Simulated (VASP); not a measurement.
A VASP calculation is set up with these files.

### POSCAR
```
NiAl
1
    2.9478000000     0.0000000000     0.0000000000
    0.0000000000     2.9478000000     0.0000000000
    0.0000000000     0.0000000000     2.9478000000
Al Ni
1 1
Cartesian
  0.5000000000   0.5000000000   0.5000000000
  0.0000000000   0.0000000000   0.0000000000
```

INCAR:
```
SYSTEM = NiAl
PREC = Accurate
ENCUT = 400
EDIFF = 1E-6
NELM = 100
ALGO = Normal
LREAL = .FALSE.
LASPH = .TRUE.
ISMEAR = 1
SIGMA = 0.1
GGA = PE
LMAXMIX = 4
LWAVE = .FALSE.
LCHARG = .FALSE.
ISIF = 2
```

### KPOINTS
```
Automatic mesh
0
Gamma
9 9 9
0 0 0
```

POTCAR, in this order: Al Ni (PBE.64 set). Program: vasp_std.

Output

### standard output
```
 POSCAR found type information on POSCAR AlNi
 POSCAR found :  2 types and       2 ions
 Reading from existing POTCAR
 Reading from existing POTCAR
 LDA part: xc-table for (Slater+PW92), standard interpolation

 -----------------------------------------------------------------------------
|                                                                             |
|           W    W    AA    RRRRR   N    N  II  N    N   GGGG   !!!           |
|           W    W   A  A   R    R  NN   N  II  NN   N  G    G  !!!           |
|           W    W  A    A  R    R  N N  N  II  N N  N  G       !!!           |
|           W WW W  AAAAAA  RRRRR   N  N N  II  N  N N  G  GGG   !            |
|           WW  WW  A    A  R   R   N   NN  II  N   NN  G    G                |
|           W    W  A    A  R    R  N    N  II  N    N   GGGG   !!!           |
|                                                                             |
|     The distance between some ions is very small. Please check the          |
|     nearest-neighbor list in the OUTCAR file.                               |
|     I HOPE YOU KNOW WHAT YOU ARE DOING!                                     |
|                                                                             |
 -----------------------------------------------------------------------------

 POSCAR, INCAR and KPOINTS ok, starting setup
 WAVECAR not read
 entering main loop
       N       E                     dE             d eps       ncg     rms          rms(c)
DAV:   1     0.589026129235E+02    0.58903E+02   -0.62837E+03  1708   0.129E+03
DAV:   2     0.989102274001E+01   -0.49012E+02   -0.48318E+02  1734   0.253E+02
DAV:   3     0.696102212766E+01   -0.29300E+01   -0.29263E+01  1940   0.673E+01
DAV:   4     0.685253730623E+01   -0.10848E+00   -0.10844E+00  2210   0.121E+01
DAV:   5     0.684891884940E+01   -0.36185E-02   -0.36181E-02  2292   0.189E+00    0.671E+02
DAV:   6     0.168568344476E+02    0.10008E+02   -0.43934E+01  1912   0.121E+02    0.496E+02
DAV:   7     0.167094031873E+02   -0.14743E+00   -0.46511E+00  2326   0.426E+01    0.256E+02
DAV:   8     0.170813837659E+02    0.37198E+00   -0.23227E+00  1924   0.340E+01    0.279E+01
DAV:   9     0.170806356736E+02   -0.74809E-03   -0.70488E-02  1936   0.345E+00    0.234E+01
DAV:  10     0.170844987735E+02    0.38631E-02   -0.39235E-02  1988   0.464E+00    0.191E+01
DAV:  11     0.170852329472E+02    0.73417E-03   -0.32241E-03  2350   0.823E-01    0.247E+00
DAV:  12     0.170853105804E+02    0.77633E-04   -0.21567E-04  2284   0.279E-01    0.155E+00
DAV:  13     0.170853367571E+02    0.26177E-04   -0.74457E-05  1772   0.715E-02    0.422E-01
DAV:  14     0.170853395986E+02    0.28415E-05   -0.23185E-05  2208   0.914E-02    0.103E-01
DAV:  15     0.170853396610E+02    0.62399E-07   -0.10559E-06  1074   0.140E-02
   1 F= 0.17085340E+02 E0= 0.17085167E+02  d E =0.517016E-03
```

**OUTCAR**
```
------------------------ aborting loop because EDIFF is reached ----------------------------------------
  FORCE on cell =-STRESS in cart. coord.  units (eV):
  Direction    XX          YY          ZZ          XY          YZ          ZX
  --------------------------------------------------------------------------------------
  Total       15.5524018     15.5524018     15.5524018     15.3201259     15.3201259     15.3201259
  in kB      972.7785964    972.7785964    972.7785964    958.2501026    958.2501026    958.2501026
  external PRESSURE =     972.7785964 kB  Pullay stress =       0.0000000 kB
  volume of cell :       25.61
      direct lattice vectors                 reciprocal lattice vectors
     2.947800000  0.000000000  0.000000000     0.339236040  0.000000000  0.000000000
     0.000000000  2.947800000  0.000000000     0.000000000  0.339236040  0.000000000
     0.000000000  0.000000000  2.947800000     0.000000000  0.000000000  0.339236040
 POSITION                                       TOTAL-FORCE (eV/Angst)
 -----------------------------------------------------------------------------------
      0.50000      0.50000      0.50000        31.857180     31.857180     31.857180
      0.00000      0.00000      0.00000       -31.857180    -31.857180    -31.857180
 -----------------------------------------------------------------------------------
    total drift:                                0.000999      0.000999      0.000999
  FREE ENERGIE OF THE ION-ELECTRON SYSTEM (eV)
  ---------------------------------------------------
  free  energy   TOTEN  =        17.0853396610 eV

  energy  without entropy=       17.0848226452  energy(sigma->0) =       17.08516732
```
(Selected blocks of OUTCAR.)

From input and log, find the fault in this run and mend it.

The cause: fractional coordinates stand under the word Cartesian. The run ends without an error. Against the sound run, the energy per atom (σ→0) rises by 13.791 eV/atom; the pressure rises by 105.55 GPa; the largest force goes up by 55.178 eV/Å. To mend it, correct POSCAR.
### POSCAR
```
NiAl
1
    2.9478000000     0.0000000000     0.0000000000
    0.0000000000     2.9478000000     0.0000000000
    0.0000000000     0.0000000000     2.9478000000
Al Ni
1 1
Direct
  0.5000000000   0.5000000000   0.5000000000
  0.0000000000   0.0000000000   0.0000000000
```
The mended run (PBE GGA, plane waves, VASP's PBE PAW potentials (set 64)) converges, and its OSZICAR ends with
```
   1 F= -.10497615E+02 E0= -.10497751E+02  d E =0.407149E-03
```

The compound is NiAl in the CsCl type structure. The cell was not relaxed at this level, atoms are displaced from their ideal sites. The run is not spin-polarised, so no magnetic state was tried. The electron count is odd and the run is not spin-polarised, which forces a metal.
